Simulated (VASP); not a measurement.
Computed with MS2 meta-GGA, VASP's PBE PAW potentials (set 64) (plane waves; VASP).

Input for VASP

**KPOINTS**
```
Automatic mesh
0
Gamma
  15 15 15
```

**INCAR**
```
ENCUT=520
ISMEAR=1   # Methfessel-Paxton
SYSTEM=VN
PREC=Accurate
ISIF=2   # forces and stress, cell fixed
LREAL=.FALSE.
NELM=100   # most electronic steps
SIGMA=0.1   # width (eV)
ALGO=Normal   # blocked Davidson
LMIXTAU=.TRUE.
LASPH=.TRUE.   # aspherical one-centre terms
EDIFF=1E-7   # SCF stop (eV)
LCHARG=.FALSE.
LMAXMIX=4   # l cut-off of mixed one-centre charges
METAGGA=MS2
LWAVE=.FALSE.
```

**POSCAR**
```
VN
4.0188660
  0.0000000000   0.5000000039   0.5000000039
  0.5000000039   0.0000000000   0.5000000039
  0.5000000039   0.5000000039   0.0000000000
V N
1 1
Cart
  0.0000000000   0.0000000000   0.0000000000
  0.5000000039   0.5000000039   0.5000000039
```

POTCAR, in this order: V_sv N (PBE.64 set). Program: vasp_std.

The run wrote:

File OSZICAR:
```
       N       E                     dE             d eps       ncg     rms          rms(c)
DAV:   1     0.117416944903E+03    0.11742E+03   -0.93598E+03  3128   0.149E+03
DAV:   2    -0.439238904541E+02   -0.16134E+03   -0.15698E+03  3295   0.424E+02
DAV:   3    -0.512661682179E+02   -0.73423E+01   -0.72084E+01  3600   0.894E+01
DAV:   4    -0.513960487395E+02   -0.12988E+00   -0.11960E+00  3594   0.109E+01
DAV:   5    -0.513974382408E+02   -0.13895E-02   -0.13884E-02  3613   0.109E+00    0.422E+01
DAV:   6    -0.277950482113E+02    0.23602E+02   -0.80169E+01  3681   0.119E+02    0.157E+01
DAV:   7    -0.260090131005E+02    0.17860E+01   -0.28253E+01  3575   0.708E+01    0.118E+01
DAV:   8    -0.259998329382E+02    0.91802E-02   -0.22912E+00  3230   0.203E+01    0.576E+00
DAV:   9    -0.257618255933E+02    0.23801E+00   -0.29498E-01  3165   0.903E+00    0.192E+00
DAV:  10    -0.257697931391E+02   -0.79675E-02   -0.28368E-02  3135   0.229E+00    0.277E-01
DAV:  11    -0.257600509244E+02    0.97422E-02   -0.10879E-02  3260   0.133E+00    0.132E-01
DAV:  12    -0.257555121612E+02    0.45388E-02   -0.88039E-03  3120   0.148E+00    0.235E-01
DAV:  13    -0.257603632229E+02   -0.48511E-02   -0.26535E-03  3140   0.790E-01    0.115E-01
DAV:  14    -0.257605262555E+02   -0.16303E-03   -0.24521E-04  3375   0.177E-01    0.203E-02
DAV:  15    -0.257605245547E+02    0.17007E-05   -0.57709E-05  3130   0.111E-01    0.234E-02
DAV:  16    -0.257605127502E+02    0.11805E-04   -0.45282E-06  3170   0.301E-02    0.122E-02
DAV:  17    -0.257605048144E+02    0.79358E-05   -0.10019E-05  3165   0.379E-02    0.167E-03
DAV:  18    -0.257605080154E+02   -0.32010E-05   -0.60537E-07  3145   0.106E-02    0.832E-04
DAV:  19    -0.257605077323E+02    0.28312E-06   -0.25635E-08  1580   0.161E-03    0.264E-04
DAV:  20    -0.257605076667E+02    0.65603E-07   -0.21993E-09  1560   0.675E-04
   1 F= -.25760508E+02 E0= -.25760391E+02  d E =-.349347E-03
```

OUTCAR:
```
------------------------ aborting loop because EDIFF is reached ----------------------------------------
  FORCE on cell =-STRESS in cart. coord.  units (eV):
  Direction    XX          YY          ZZ          XY          YZ          ZX
  --------------------------------------------------------------------------------------
  Total        2.3756624      2.3756624      2.3756624      0.0000000      0.0000000      0.0000000
  in kB      234.5550047    234.5550047    234.5550047      0.0000000      0.0000000      0.0000000
  external PRESSURE =     234.5550047 kB  Pullay stress =       0.0000000 kB
  volume of cell :       16.23
      direct lattice vectors                 reciprocal lattice vectors
     0.000000000  2.009433015  2.009433015    -0.248826408  0.248826408  0.248826408
     2.009433015  0.000000000  2.009433015     0.248826408 -0.248826408  0.248826408
     2.009433015  2.009433015  0.000000000     0.248826408  0.248826408 -0.248826408
 POSITION                                       TOTAL-FORCE (eV/Angst)
 -----------------------------------------------------------------------------------
      0.00000      0.00000      0.00000         0.000000     -0.000000     -0.000000
      2.00943      2.00943      2.00943        -0.000000      0.000000      0.000000
 -----------------------------------------------------------------------------------
    total drift:                                0.000000     -0.000000     -0.000000
  FREE ENERGIE OF THE ION-ELECTRON SYSTEM (eV)
  ---------------------------------------------------
  free  energy   TOTEN  =       -25.7605076667 eV

  energy  without entropy=      -25.7601583193  energy(sigma->0) =      -25.76039122
```
(Selected blocks of OUTCAR.)

The compound is VN in the rock salt structure, which distorts at low temperature. This cell is one point of a volume scan, at 0.94 of the reference volume. The run is not spin-polarised, so no magnetic state was tried. VASP warned that the highest band is occupied, so more bands are needed.
